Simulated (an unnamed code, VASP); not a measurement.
# MoRu6 ((10-13) twin boundary in hcp Ru with 13 % Mo, 7 of 9 solute atoms at the boundaries): VASP beside the unnamed code

One calculation is typed for both programs; each brings its own data sets. How far apart do they land? Of the first pair: The structure shown is the start of the unnamed-code relaxation below; VASP solves that cell, so the two are compared at the walk's first step.

Method: plane waves, with VASP 6.6.1 beside it; PBE, in the unnamed code.

### Step 1. The starting structure

The cell holds 70 atoms: 10 Mo and 60 Ru. Its edges and angles: a = 9.236 Å, b = 5.450 Å, c = 22.297 Å, α = 90.0°, β = 90.0°, γ = 63.7°. It derives from Ru. Two grains of Ru, mirror images, two boundaries a cell, the joint chosen and relaxed with the MACE-MP-0b2 potential; the cell scaled by Vegard's rule for 9 Mo among 70 atoms, 7 of them put at random on the 23 sites nearest the other grain and the rest on the 23 sites farthest from it; atoms relaxed with that potential at fixed cell. Lattice constants are starting values near those of PBE. The structure's axis is c. Nearest the centre at fractional (0.410, 0.694, 0.380): Mo6 at 0.00 Å, Ru21 at 2.63 Å, Ru25 at 2.63 Å, Ru19 at 2.65 Å, Ru52 at 2.67 Å, Mo7 at 2.70 Å, Mo8 at 2.70 Å, Ru22 at 2.72 Å.

### Step 2. The unnamed code: relaxation, PBE

The unnamed code runs on its default PAW (the set named soft_2) files.

The two programs are compared at the cell with which this relaxation starts, whose forces are those of its first step.

Contents of input.yaml:

```yaml
crystal:
  lattice:
    - [9.23556, 0.0, 0.0]
    - [2.4124, 4.88741, 0.0]
    - [0.0, 0.0, 22.29655]
  atoms:
    - { symbol: Mo, position: [0.25179, 0.06023, 0.99765] }
    - { symbol: Ru, position: [0.94345, 0.29411, 0.05122] }
    - { symbol: Mo, position: [0.50861, 0.12241, 0.05515] }
    - { symbol: Ru, position: [0.19629, 0.35196, 0.10096] }
    - { symbol: Ru, position: [0.73077, 0.20791, 0.11471] }
    - { symbol: Ru, position: [0.43368, 0.42619, 0.15864] }
    - { symbol: Ru, position: [0.97802, 0.26726, 0.17028] }
    - { symbol: Ru, position: [0.67909, 0.49067, 0.21567] }
    - { symbol: Ru, position: [0.22378, 0.33202, 0.223] }
    - { symbol: Ru, position: [0.92286, 0.06189, 0.27095] }
    - { symbol: Ru, position: [0.46294, 0.40671, 0.2797] }
    - { symbol: Ru, position: [0.16378, 0.12871, 0.3242] }
    - { symbol: Ru, position: [0.70373, 0.47185, 0.33521] }
    - { symbol: Ru, position: [0.40868, 0.1953, 0.38024] }
    - { symbol: Ru, position: [0.95098, 0.03959, 0.3935] }
    - { symbol: Ru, position: [0.65676, 0.26039, 0.43876] }
    - { symbol: Ru, position: [0.19358, 0.10475, 0.44151] }
    - { symbol: Ru, position: [0.89508, 0.32644, 0.50015] }
    - { symbol: Mo, position: [0.43542, 0.17302, 0.49933] }
    - { symbol: Ru, position: [0.93944, 0.29361, 0.94728] }
    - { symbol: Ru, position: [0.49107, 0.13003, 0.93916] }
    - { symbol: Ru, position: [0.1867, 0.35863, 0.89701] }
    - { symbol: Ru, position: [0.72521, 0.20752, 0.8843] }
    - { symbol: Ru, position: [0.4292, 0.42684, 0.83956] }
    - { symbol: Ru, position: [0.97286, 0.26924, 0.82854] }
    - { symbol: Ru, position: [0.67393, 0.49409, 0.78363] }
    - { symbol: Ru, position: [0.2166, 0.3358, 0.77607] }
    - { symbol: Ru, position: [0.92013, 0.05845, 0.72864] }
    - { symbol: Ru, position: [0.46108, 0.40281, 0.72066] }
    - { symbol: Ru, position: [0.16091, 0.12727, 0.67619] }
    - { symbol: Ru, position: [0.70347, 0.46947, 0.66486] }
    - { symbol: Ru, position: [0.40449, 0.19491, 0.61968] }
    - { symbol: Ru, position: [0.94829, 0.03898, 0.60584] }
    - { symbol: Ru, position: [0.659, 0.25539, 0.56231] }
    - { symbol: Ru, position: [0.19252, 0.10402, 0.55691] }
    - { symbol: Ru, position: [0.25279, 0.56002, 0.99992] }
    - { symbol: Ru, position: [0.94598, 0.79134, 0.0539] }
    - { symbol: Ru, position: [0.49018, 0.63627, 0.05825] }
    - { symbol: Ru, position: [0.19465, 0.85749, 0.10017] }
    - { symbol: Ru, position: [0.73085, 0.69821, 0.11451] }
    - { symbol: Ru, position: [0.43421, 0.92543, 0.15844] }
    - { symbol: Mo, position: [0.97638, 0.76843, 0.17233] }
    - { symbol: Ru, position: [0.67584, 0.99498, 0.2148] }
    - { symbol: Ru, position: [0.22031, 0.83642, 0.22382] }
    - { symbol: Ru, position: [0.92327, 0.5557, 0.2711] }
    - { symbol: Ru, position: [0.46495, 0.89983, 0.27873] }
    - { symbol: Ru, position: [0.1623, 0.62891, 0.32438] }
    - { symbol: Mo, position: [0.70852, 0.96927, 0.33476] }
    - { symbol: Mo, position: [0.41, 0.69384, 0.38005] }
    - { symbol: Ru, position: [0.95272, 0.53352, 0.3935] }
    - { symbol: Ru, position: [0.65959, 0.75441, 0.4381] }
    - { symbol: Mo, position: [0.18692, 0.61235, 0.44379] }
    - { symbol: Ru, position: [0.89104, 0.83252, 0.50105] }
    - { symbol: Mo, position: [0.43354, 0.67561, 0.50078] }
    - { symbol: Mo, position: [0.93542, 0.79637, 0.94772] }
    - { symbol: Ru, position: [0.48624, 0.63409, 0.93996] }
    - { symbol: Ru, position: [0.18709, 0.85914, 0.897] }
    - { symbol: Ru, position: [0.72433, 0.70296, 0.88477] }
    - { symbol: Ru, position: [0.43022, 0.92569, 0.8395] }
    - { symbol: Ru, position: [0.97232, 0.76999, 0.82931] }
    - { symbol: Ru, position: [0.67477, 0.99192, 0.78473] }
    - { symbol: Ru, position: [0.21515, 0.8383, 0.77584] }
    - { symbol: Ru, position: [0.91788, 0.56076, 0.72794] }
    - { symbol: Ru, position: [0.46182, 0.90303, 0.72052] }
    - { symbol: Ru, position: [0.16029, 0.62993, 0.67671] }
    - { symbol: Ru, position: [0.70271, 0.97393, 0.66459] }
    - { symbol: Ru, position: [0.40454, 0.69625, 0.61986] }
    - { symbol: Ru, position: [0.94982, 0.53636, 0.60667] }
    - { symbol: Mo, position: [0.66102, 0.75247, 0.56383] }
    - { symbol: Ru, position: [0.18974, 0.6071, 0.55816] }
kpoints:
  mp_grid: { grid: [2, 3, 1] }
hamiltonian:
  xc: pbe
scf:
  occupations: { method: fermi_dirac, width: 0.1 }
output:
  forces: true
  eigenvalues: true
relax:
  f_tol: 0.05
  max_steps: 90
```

Run with:

```
dft run input.yaml --threads 6 --pin off --max-ram 102400MiB --backend cuda --events-out ev --progress --plain --runs-dir out
```

Numbers of over 12 decimals in the logs are rounded to 6 here.

What it wrote:

```text
Engine: dft, x86_64-unknown-linux-gnu
Pseudopotentials: kind: paw
Pseudopotential: Mo, paw, valence charge 14, recommended cutoff 420 eV (normal), Mo.paw
Pseudopotential: Ru, paw, valence charge 16, recommended cutoff 420 eV (normal), Ru.paw
Functional definition: PBE
  parameter kappa = 0.804
  parameter beta = 0.066725
  exchange = pbe_x(kappa = kappa, mu = beta*pi^2/3)
  correlation = pbe_c(beta = beta)
device memory: the entry about to start is reckoned to put 21.4 GiB on a device that reports 78.6 GiB free
GPU FFT provider: cuFFT
GPU libraries: cuBLAS 13.8.2, cuFFT 12.4.0, cuSOLVER 12.3.4
Crystal: 70 atoms, lattice volume = 1006.421 Å³
Basis set: ecut = 420 eV, 19611 PW (Γ), exchange–correlation on 128×80×300 points (8 copies of the dense FFT grid, shifted against one another)
Bands: 660, of which v1, the nominal top of the filled ones, is band 550 counted from 1 (549 counted from 0)
Symmetry: 1 space group operations
Space group: P1 (ITA 1), of the structure as read, at distance tolerance 1.0e-4 Å
k-points: 4 of 6 (time reversal used)
Non-local potential: Mo, projectors of the file, l = 0: 3, l = 1: 2, l = 2: 2, l = 3: 1
Non-local potential: Ru, projectors of the file, l = 0: 3, l = 1: 2, l = 2: 2, l = 3: 1
PAW form: soft (Blöchl's): semilocal exchange-correlation on the pseudo side does not see the compensation charge
PAW one-centre angular grid: Mo, 590 points (default); XC on 64 Gauss nodes
PAW one-centre angular grid: Ru, 590 points (default); XC on 64 Gauss nodes
Initial density: superposition of atomic densities (neutral atoms: chi_scale 0, normalization atom), corrected by the library's trained network
Initial wavefunctions: pseudopotential atomic-orbital guess
GPU buffer pool allocated for 384000 grid points (all kernels)
GPU transforms: local potential and band sums: pruned to the plane-wave sphere, on 64×40×150
Functional: x = pbe(κ = 0.804, μ = 0.219515), c = pbe(β = 0.066725)
SCF iter   1: F=—  HF=-402276.281476 eV  |F-HF|=—  |Δ(HF+E_count)|=         —  Δρ=1.12e-2  dr2=9.36e0  ethr=1.77e-3  ⟨swp⟩=5.0  Hψ=8436  notcnv=0  defer=3
preconditioner: auto → Kerker (q_TF=auto, 2.769 Å⁻¹)  [metal: Δε(μ)=0.044 eV  Ē_g=4.509 eV  σ=0.100 eV  W_gap=0.11  n_scr=370 (ndim 8)  ℏωp=27.2 eV  f_vac=0.003  D(μ)=59.33/eV (n_scr^D=594)]
SCF iter   2: F=—  HF=-402276.236435 eV  |F-HF|=—  |Δ(HF+E_count)|=   4.50e-2  Δρ=5.90e-3  dr2=3.35e0  ethr=8.51e-4  ⟨swp⟩=1.0  Hψ=3036  notcnv=0  defer=4
SCF iter   3: F=—  HF=-402276.215043 eV  |F-HF|=—  |Δ(HF+E_count)|=   2.14e-2  Δρ=7.40e-4  dr2=1.15e-1  ethr=3.05e-4  ⟨swp⟩=1.0  Hψ=2622  notcnv=0  defer=4
SCF iter   4: F=—  HF=-402276.215012 eV  |F-HF|=—  |Δ(HF+E_count)|=   3.08e-5  Δρ=2.28e-4  dr2=8.68e-3  ethr=1.05e-5  ⟨swp⟩=2.0  Hψ=2737  notcnv=0  defer=4
SCF iter   5: F=—  HF=-402276.212128 eV  |F-HF|=—  |Δ(HF+E_count)|=   2.88e-3  Δρ=8.36e-5  dr2=4.33e-4  ethr=7.89e-7  ⟨swp⟩=2.0  Hψ=3437  notcnv=0  defer=4
SCF iter   6: F=-402276.212078 eV  HF=-402276.212103 eV  |F-HF|=2.44e-5  |Δ(HF+E_count)|=   2.51e-5  Δρ=3.16e-5  dr2=3.07e-5  ethr=5.68e-9  ⟨swp⟩=6.8  Hψ=10577  notcnv=0
SCF 1 converged in 6 iterations: F = -402276.212078 eV  dr2 = 3.07e-5
  greatest PAW one-centre occupation: 0.998 electrons in one spin orbital (limit 2), on the Mo atom at site 53 (counted from 0), in its partial waves of l = 0
relax step   1: F+E_penalty+E_count = -402276.21207825 eV  Δ(F+E_penalty+E_count) = +0.000e0 eV  max|allowed force component| = 7.420e-1 eV/Å  Δτ_max = 0.0000 Å  (6 SCF iters, dr2 threshold 6.25e-5 eV, accepted)
device memory: the entry about to start is reckoned to put 20.6 GiB (of the 21.4 GiB reckoned in all, the device holds 0.8 GiB already) on a device that reports 77.7 GiB free
GPU FFT provider: cuFFT
GPU libraries: cuBLAS 13.8.2, cuFFT 12.4.0, cuSOLVER 12.3.4
Initial density: handed on by an earlier stage of this run
Initial wavefunctions: those handed on with the density
GPU buffer pool allocated for 384000 grid points (all kernels)
GPU transforms: local potential and band sums: pruned to the plane-wave sphere, on 64×40×150
iter 1 solved again at ethr=2.87e-4 eV; its pass at ethr=3.10e-3 eV (dr2=3.16e0 eV) is discarded
SCF iter   1: F=—  HF=-402276.361783 eV  |F-HF|=—  |Δ(HF+E_count)|=         —  Δρ=5.98e-3  dr2=2.92e0  ethr=2.87e-4  ⟨swp⟩=1.0  Hψ=6673  notcnv=0  defer=18
preconditioner: auto → Kerker (q_TF=auto, 2.769 Å⁻¹)  [metal: Δε(μ)=0.011 eV  Ē_g=4.518 eV  σ=0.100 eV  W_gap=0.03  n_scr=370 (ndim 8)  ℏωp=27.2 eV  f_vac=0.003  D(μ)=60.95/eV (n_scr^D=614)]
SCF iter   2: F=—  HF=-402276.309972 eV  |F-HF|=—  |Δ(HF+E_count)|=   5.18e-2  Δρ=3.36e-3  dr2=1.02e0  ethr=2.66e-4  ⟨swp⟩=1.0  Hψ=2622  notcnv=0  defer=18
SCF iter   3: F=—  HF=-402276.284262 eV  |F-HF|=—  |Δ(HF+E_count)|=   2.57e-2  Δρ=4.56e-4  dr2=1.70e-2  ethr=9.24e-5  ⟨swp⟩=1.0  Hψ=2622  notcnv=0  defer=18
[...]
--- Relaxed structure (4 steps of the walk, 4 accepted, 0 SCFs on fresh bases) ---
  F+E_penalty+E_count = -402276.30623765 eV   max|allowed force component| = 4.687e-2 eV/Å
  atoms:
    - { symbol: Mo, position: [0.252121, 0.059787, 0.997469] }
    - { symbol: Ru, position: [0.943817, 0.294724, 0.051271] }
    - { symbol: Mo, position: [0.508838, 0.123473, 0.054821] }
    - { symbol: Ru, position: [0.196834, 0.352292, 0.100600] }
    - { symbol: Ru, position: [0.730923, 0.208774, 0.114301] }
    - { symbol: Ru, position: [0.433569, 0.427797, 0.157989] }
    - { symbol: Ru, position: [0.978476, 0.267794, 0.169884] }
    - { symbol: Ru, position: [0.679127, 0.492191, 0.215509] }
    - { symbol: Ru, position: [0.224021, 0.333173, 0.222437] }
    - { symbol: Ru, position: [0.923037, 0.061804, 0.270263] }
    - { symbol: Ru, position: [0.463353, 0.405530, 0.278725] }
    - { symbol: Ru, position: [0.162649, 0.131403, 0.323592] }
    - { symbol: Ru, position: [0.705648, 0.472004, 0.334559] }
    - { symbol: Ru, position: [0.409784, 0.197759, 0.380234] }
    - { symbol: Ru, position: [0.951252, 0.040871, 0.393010] }
    - { symbol: Ru, position: [0.656634, 0.261017, 0.438821] }
    - { symbol: Ru, position: [0.192973, 0.103095, 0.440969] }
    - { symbol: Ru, position: [0.895991, 0.325907, 0.500560] }
    - { symbol: Mo, position: [0.434700, 0.171403, 0.498712] }
    - { symbol: Ru, position: [0.939552, 0.292775, 0.947326] }
    - { symbol: Ru, position: [0.491365, 0.129265, 0.939114] }
    - { symbol: Ru, position: [0.186626, 0.358162, 0.896958] }
    - { symbol: Ru, position: [0.725341, 0.206623, 0.884378] }
    - { symbol: Ru, position: [0.429321, 0.425843, 0.839709] }
    - { symbol: Ru, position: [0.972779, 0.268502, 0.828755] }
    - { symbol: Ru, position: [0.673878, 0.493112, 0.783827] }
    - { symbol: Ru, position: [0.216739, 0.334698, 0.776247] }
[...]
- { symbol: Mo, position: [0.976211, 0.769760, 0.172068] }
[...]
- { symbol: Mo, position: [0.706502, 0.972069, 0.335078] }
    - { symbol: Mo, position: [0.413760, 0.693317, 0.378102] }
[...]
- { symbol: Mo, position: [0.179357, 0.619384, 0.446292] }
[...]
- { symbol: Mo, position: [0.432428, 0.674155, 0.503010] }
    - { symbol: Mo, position: [0.935401, 0.795829, 0.947631] }
[...]
- { symbol: Ru, position: [0.215165, 0.837624, 0.776075] }
    - { symbol: Ru, position: [0.917804, 0.559739, 0.728274] }
    - { symbol: Ru, position: [0.461863, 0.902118, 0.720834] }
    - { symbol: Ru, position: [0.160337, 0.628753, 0.677278] }
    - { symbol: Ru, position: [0.702438, 0.973112, 0.664858] }
    - { symbol: Ru, position: [0.404432, 0.695186, 0.620296] }
    - { symbol: Ru, position: [0.949123, 0.535532, 0.607309] }
    - { symbol: Mo, position: [0.660763, 0.751925, 0.564222] }
    - { symbol: Ru, position: [0.188919, 0.605588, 0.559185] }
```

Wall time 9.6 s (1 × NVIDIA H100 80GB HBM3 with 6 threads of AMD EPYC 7R13 (Zen 3), shared host); peak memory 1.7 GiB.

(Part 1 of 2 ends here.)

[Lines on the potential files, build, host, timing and source positions are cut from VASP's logs without a mark.]

[Logs are printed without paths, hosts, clocks, repeated set-up lines and the standing remarks that a program may print on its own settings, such as how far it seeks lower states.]

[Hosts, paths, dates, database ids (printed as entryN), source tags and the programs' standing remarks are cut or masked in the printed files.]

[VASP runs that did not converge can be left out without a line of their own.]
